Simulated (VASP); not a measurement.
Calculation: PBE GGA with D3 dispersion (Becke-Johnson damping), VASP's PBE PAW potentials (set 64) (plane waves; VASP 6.6.1).

VASP input:

INCAR:
```
ISMEAR  =  -5   # tetrahedra, Bloechl
PREC  =  Accurate
ALGO  =  Normal
ISIF  =  2
SYSTEM  =  ZrN
GGA  =  PE   # PBE
NEDOS  =  601
LORBIT  =  11   # lm-projected
ENCUT  =  520
LCHARG  =  T
LMAXMIX  =  4
NELM  =  100   # most electronic steps
LWAVE  =  F
EDIFF  =  1E-7   # SCF stop (eV)
LREAL  =  F
IVDW  =  12
LASPH  =  T   # aspherical one-centre terms
```

File POSCAR:
```
ZrN
2.2800470
  0.0000000000   0.9999998289   0.9999998289
  0.9999998289   0.0000000000   0.9999998289
  0.9999998289   0.9999998289   0.0000000000
Zr N
1 1
Cartesian
  0.0000000000   0.0000000000   0.0000000000
  0.9999998289   0.9999998289   0.9999998289
```

KPOINTS:
```
Automatic mesh
0
Gamma
15 15 15
0 0 0
```

POTCAR, in this order: Zr_sv N (PBE.64 set). Program: vasp_std.

Task: What will the output report for the number of irreducible k-points (NKPTS), largest plane-wave count, number of space-group operations, FFT grid (NGX, NGY, NGZ)?

Result: 
| Quantity | Result |
|---|---|
| number of irreducible k-points (NKPTS) | 120 |
| largest plane-wave count | 650 |
| number of space-group operations | 48 |
| FFT grid (NGX, NGY, NGZ) | 24 × 24 × 24 |

The compound is ZrN in the rock salt structure. It was relaxed first. The electron count is odd and the run is not spin-polarised, which forces a metal.
